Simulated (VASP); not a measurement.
Calculation: revPBE GGA, VASP's PBE PAW potentials (set 64) (plane waves; VASP).

The input files of a VASP run:

**KPOINTS**
```
k-points along high-symmetry lines
10
Line-mode
Reciprocal
  0.000000   0.000000   0.000000 ! GAMMA
 -0.000000   0.500000   0.000000 ! M

 -0.000000   0.500000   0.000000 ! M
 -0.333333   0.666667   0.000000 ! K

 -0.333333   0.666667   0.000000 ! K
  0.000000   0.000000   0.000000 ! GAMMA

  0.000000   0.000000   0.000000 ! GAMMA
  0.000000   0.000000   0.500000 ! A

  0.000000   0.000000   0.500000 ! A
 -0.000000   0.500000   0.500000 ! L

 -0.000000   0.500000   0.500000 ! L
 -0.333333   0.666667   0.500000 ! H

 -0.333333   0.666667   0.500000 ! H
  0.000000   0.000000   0.500000 ! A

 -0.000000   0.500000   0.500000 ! L
 -0.000000   0.500000   0.000000 ! M

 -0.333333   0.666667   0.500000 ! H
 -0.333333   0.666667   0.000000 ! K
```

POSCAR:
```
Ru
1
    1.3657723722    -2.3655872997     0.0000000000
    1.3657723722     2.3655872997     0.0000000000
    0.0000000000     0.0000000000     4.3040727055
Ru
2
Direct
  0.3333330000   0.6666670000   0.2500000000
  0.6666670000   0.3333330000   0.7500000000
```

**INCAR**
```
PREC=Accurate
SYSTEM=Ru
LREAL=.False.   ! projection in real space or not
LORBIT=11   ! lm-projected
ENCUT=520
SIGMA=0.05   ! width (eV)
ICHARG=11   ! fixed density
LCHARG=.False.
NELM=100
ISMEAR=0
ALGO=Normal
LMAXMIX=4   ! l cut-off of mixed one-centre charges
EDIFF=1E-7   ! SCF stop (eV)
LASPH=.True.   ! aspherical one-centre terms
LWAVE=.False.
GGA=RE
```

POTCAR, in this order: Ru_pv (PBE.64 set). Program: vasp_std. Read from the step before: CHGCAR.

The run wrote:

OUTCAR:
```
 ion  position               nearest neighbor table
   1  0.333  0.667  0.250-   2 2.67   2 2.67   2 2.67   2 2.67   2 2.67   2 2.67
   2  0.667  0.333  0.750-   1 2.67   1 2.67   1 2.67   1 2.67   1 2.67   1 2.67
  LATTYP: Found a hexagonal cell.
 ALAT       =     2.7315448825
 C/A-ratio  =     1.5756917388
 Subroutine PRICEL returns:
 Original cell was already a primitive cell.
 Subroutine GETGRP returns: Found 24 space group operations
The static configuration has the point symmetry D_3d.
 The point group associated with its full space group is D_6h.
The dynamic configuration has the point symmetry D_3d.
 Subroutine INISYM returns: Found 24 space group operations
   k-points           NKPTS =     90   k-points in BZ     NKDIM =     90   number of bands    NBANDS=     18
   number of dos      NEDOS =    301   number of ions     NIONS =      2
   total plane-waves  NPLWV =  12800
   dimension x,y,z NGX =    20 NGY =   20 NGZ =   32
   dimension x,y,z NGXF=    40 NGYF=   40 NGZF=   64
   ions per type =               2
   PREC   = accura    normal or accurate (medium, high low for compatibility)
   ISTART =      0    job   : 0-new  1-cont  2-samecut
   ICHARG =     11    charge: 1-file 2-atom 10-const
   ISPIN  =      1    spin polarized calculation?
   LNONCOLLINEAR =      F non collinear calculations
   LSORBIT =      F    spin-orbit coupling
   INIWAV =      1    electr: 0-lowe 1-rand  2-diag
   ENCUT  =  520.0 eV  38.22 Ry    6.18 a.u.   5.08  5.08  8.00*2*pi/ulx,y,z
   NELM   =    100;   NELMIN=  2; NELMDL= -5     # of ELM steps
   EDIFF  = 0.1E-06   stopping-criterion for ELM
   LREAL  =      F    real-space projection
   NLSPLINE    = F    spline interpolate recip. space projectors
   LMAXMIX     =    4 max onsite mixed and CHGCAR
   VOSKOWN=      0    Vosko Wilk Nusair interpolation
   EDIFFG = 0.1E-05   stopping-criterion for IOM
   NSW    =      0    number of steps for IOM
   NBLOCK =      1;   KBLOCK =      1    inner block; outer block
   IBRION =     -1    ionic relax: 0-MD 1-quasi-New 2-CG
   NFREE  =      0    steps in history (QN), initial steepest desc. (CG)
   ISIF   =      2    stress and relaxation
   ISYM   =      2    0-nonsym 1-usesym 2-fastsym
   TEIN   =    0.0    initial temperature
   TEBEG  =    0.0;   TEEND  =   0.0 temperature during run
   SMASS  =  -3.00    Nose mass-parameter (am)
   PSTRESS=    0.0 pullay stress
   NELECT =      28.0000    total number of electrons
   EFERMI =   0.00;   METHOD = LEGACY
   ISMEAR =     0;   SIGMA  =   0.05  broadening in eV -4-tet -1-fermi 0-gaus
   IALGO  =     38    algorithm
   LDIAG  =      T    sub-space diagonalisation (order eigenvalues)
   IMIX   =      4    mixing-type and parameters
     AMIX     =   0.40;   BMIX     =  1.00
     AMIX_MAG =   1.60;   BMIX_MAG =  1.00
     AMIN     =   0.10
   GGA     = RE    functional components
   VOSKOWN =     0    Vosko Wilk Nusair interpolation
   LHFCALC =     F    Hartree Fock is set to
   LHFONE  =     F    Hartree Fock one center treatment
   AEXX    =    0.0000 exact exchange contribution
   IVDW    =     0    specifies the selected vdW correction
   LEPSILON=     F    determine dielectric tensor
   LRPA    =     F    only Hartree local field effects (RPA)
  energy-cutoff  :      520.00
  volume of cell :       27.81
      direct lattice vectors                 reciprocal lattice vectors
     1.365772372 -2.365587300  0.000000000     0.366093216 -0.211364003  0.000000000
     1.365772372  2.365587300  0.000000000     0.366093216  0.211364003  0.000000000
     0.000000000  0.000000000  4.304072706     0.000000000  0.000000000  0.232338083
 k-point     1 :   0.0000 0.0000 0.0000  plane waves:     749
 k-point     2 :   0.0000 0.0556 0.0000  plane waves:     737
 k-point     3 :   0.0000 0.1111 0.0000  plane waves:     741
 k-point     4 :   0.0000 0.1667 0.0000  plane waves:     737
 k-point     5 :   0.0000 0.2222 0.0000  plane waves:     745
 k-point     6 :   0.0000 0.2778 0.0000  plane waves:     745
 k-point     7 :   0.0000 0.3333 0.0000  plane waves:     747
 k-point     8 :   0.0000 0.3889 0.0000  plane waves:     749
...
```

OSZICAR:
```
       N       E                     dE             d eps       ncg     rms          rms(c)
DAV:   1     0.285050565683E+03    0.28505E+03   -0.18392E+04  3240   0.173E+03
DAV:   2    -0.111044925568E+02   -0.29616E+03   -0.29014E+03  3424   0.492E+02
DAV:   3    -0.175886112941E+02   -0.64841E+01   -0.61749E+01  3430   0.766E+01
DAV:   4    -0.176597299170E+02   -0.71119E-01   -0.70983E-01  4282   0.711E+00
DAV:   5    -0.176607818507E+02   -0.10519E-02   -0.10518E-02  3664   0.712E-01
DAV:   6    -0.176608419262E+02   -0.60075E-04   -0.60076E-04  4656   0.990E-02
DAV:   7    -0.176608422032E+02   -0.27701E-06   -0.27645E-06  3138   0.767E-03
DAV:   8    -0.176608422070E+02   -0.37840E-08   -0.30326E-08  2226   0.655E-04
   1 F= -.17660842E+02 E0= -.17659255E+02  d E =-.317383E-02
```

### OUTCAR
```
 val. band max:       12.8438664337   @ k =  -0.3333   0.6667   0.2222

 cond. band min:      12.8915128877   @ k =   0.0000   0.5000   0.5000



 k-point     1 :       0.0000    0.0000    0.0000
  band No.  band energies     occupation
      1     -31.1120      2.00000
      2     -30.2551      2.00000
      3     -30.2551      2.00000
      4     -30.0938      2.00000
      5     -30.0938      2.00000
      6     -30.0473      2.00000
      7       4.6361      2.00000
      8       6.4530      2.00000
      9       9.9535      2.00000
     10       9.9535      2.00000
     11      10.1658      2.00000
     12      10.6160      2.00000
     13      10.6160      2.00000
     14      11.0860      2.00000
     15      11.0861      2.00000
     16      13.5930      0.00000
     17      13.5930      0.00000
     18      13.7896      0.00000

 k-point     2 :       0.0000    0.0556    0.0000
  band No.  band energies     occupation
      1     -31.1023      2.00000
      2     -30.2755      2.00000
      3     -30.2621      2.00000
      4     -30.1152      2.00000
      5     -30.0966      2.00000
      6     -30.0519      2.00000
      7       4.7479      2.00000
      8       6.5379      2.00000
      9       9.7277      2.00000
     10      10.0429      2.00000
     11      10.3649      2.00000
     12      10.5683      2.00000
     13      10.6981      2.00000
     14      10.9812      2.00000
     15      11.0177      2.00000
     16      12.6064      2.00000
     17      13.6359      0.00000
     18      14.9258      0.00000

 k-point     3 :       0.0000    0.1111    0.0000
  band No.  band energies     occupation
      1     -31.0736      2.00000
      2     -30.3341      2.00000
      3     -30.2819      2.00000
      4     -30.1762      2.00000
      5     -30.1048      2.00000
      6     -30.0658      2.00000
      7       5.0717      2.00000
      8       6.7705      2.00000
      9       9.3930      2.00000
     10      10.3065      2.00000
...
```

The density is held fixed in this step, so its total energy and stress have no physical meaning.

The compound is Ru in the hcp structure. It was relaxed first. It is a metal: the "val. band max" and "cond. band min" in the log are only the nearest filled and empty levels among the sampled k-points, not the edges of a gap. The occupations also come from filling the levels on this path, not on a uniform mesh.
